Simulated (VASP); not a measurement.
Level of theory: LDA (Ceperley-Alder, Perdew-Zunger), VASP's LDA PAW potentials (set 64) (plane waves; VASP 6.6.1).

VASP ran on this input.

### INCAR
```
ALGO = Normal
EDIFF = 1E-6
EDIFFG = -0.01
ENCUT = 500
IBRION = 2
ISIF = 3
ISMEAR = 0
LASPH = .True.
LATTICE_CONSTRAINTS = .FALSE. .FALSE. .TRUE.
LCHARG = .False.
LMAXMIX = 4
LREAL = .False.
LWAVE = .False.
NELM = 100
NSW = 30
PREC = Accurate
SIGMA = 0.05
SYSTEM = CdTe
```

File KPOINTS:
```
Automatic mesh
0
Gamma
4 5 5
0 0 0
```

**POSCAR**
```
CdTe
1
    6.2067470339     0.0000000000     0.0000000000
    0.0000000000     4.3974739779     0.0000000000
    0.0000000000     0.0000000000     4.6941162187
Cd Te
2 2
Direct
  0.0073877989   0.0000000000   0.0000000000
  0.5073877989   0.5000000000   0.5000000000
  0.2426122011   0.0000000000   0.5000000000
  0.7426122011   0.5000000000   0.0000000000
```

POTCAR, in this order: Cd Te (LDA.64 set). Program: vasp_std.

What VASP printed:

### OSZICAR
```
       N       E                     dE             d eps       ncg     rms          rms(c)
DAV:   1     0.230335681375E+03    0.23034E+03   -0.16308E+04  1196   0.140E+03
DAV:   2    -0.586406565810E+00   -0.23092E+03   -0.22583E+03  1344   0.335E+02
DAV:   3    -0.123760573252E+02   -0.11790E+02   -0.11762E+02  1416   0.773E+01
DAV:   4    -0.125250245997E+02   -0.14897E+00   -0.14893E+00  1512   0.775E+00
DAV:   5    -0.125265292267E+02   -0.15046E-02   -0.15046E-02  1452   0.793E-01    0.935E+00
DAV:   6    -0.120755827666E+02    0.45095E+00   -0.10842E+00  1278   0.117E+01    0.720E+00
DAV:   7    -0.120342922932E+02    0.41290E-01   -0.39354E-01  1302   0.358E+00    0.226E+00
DAV:   8    -0.120291035357E+02    0.51888E-02   -0.40989E-02  1272   0.239E+00    0.853E-01
DAV:   9    -0.120286775071E+02    0.42603E-03   -0.43035E-03  1374   0.675E-01    0.234E-01
DAV:  10    -0.120285360288E+02    0.14148E-03   -0.57353E-04  1278   0.242E-01    0.776E-02
DAV:  11    -0.120285313696E+02    0.46592E-05   -0.22397E-04  1302   0.144E-01    0.246E-02
DAV:  12    -0.120285295629E+02    0.18067E-05   -0.23160E-05  1320   0.544E-02    0.144E-02
DAV:  13    -0.120285303706E+02   -0.80770E-06   -0.25876E-06  1086   0.781E-03
   1 F= -.12028530E+02 E0= -.12028530E+02  d E =-.120285E+02
```

File OUTCAR:
```
------------------------ aborting loop because EDIFF is reached ----------------------------------------
  FORCE on cell =-STRESS in cart. coord.  units (eV):
  Direction    XX          YY          ZZ          XY          YZ          ZX
  --------------------------------------------------------------------------------------
  Total        1.4306344      2.2099024     -0.0011684      0.0000000      0.0000000      0.0000000
  in kB       17.8903185     27.6351941     -0.0146114      0.0000000      0.0000000      0.0000000
  external PRESSURE =      15.1703004 kB  Pullay stress =       0.0000000 kB
  volume of cell :      128.12
      direct lattice vectors                 reciprocal lattice vectors
     6.206747034  0.000000000  0.000000000     0.161114992  0.000000000  0.000000000
     0.000000000  4.397473978  0.000000000     0.000000000  0.227403279  0.000000000
     0.000000000  0.000000000  4.694116219     0.000000000  0.000000000  0.213032646
  FREE ENERGIE OF THE ION-ELECTRON SYSTEM (eV)
  ---------------------------------------------------
  free  energy   TOTEN  =       -12.0285303706 eV

  energy  without entropy=      -12.0285303706  energy(sigma->0) =      -12.02853037

 reached required accuracy - stopping structural energy minimisation
```
(Selected blocks of OUTCAR.)

The compound is CdTe in the zinc blende structure. This cell is a film held at an in-plane strain of -3 % and -3 %.
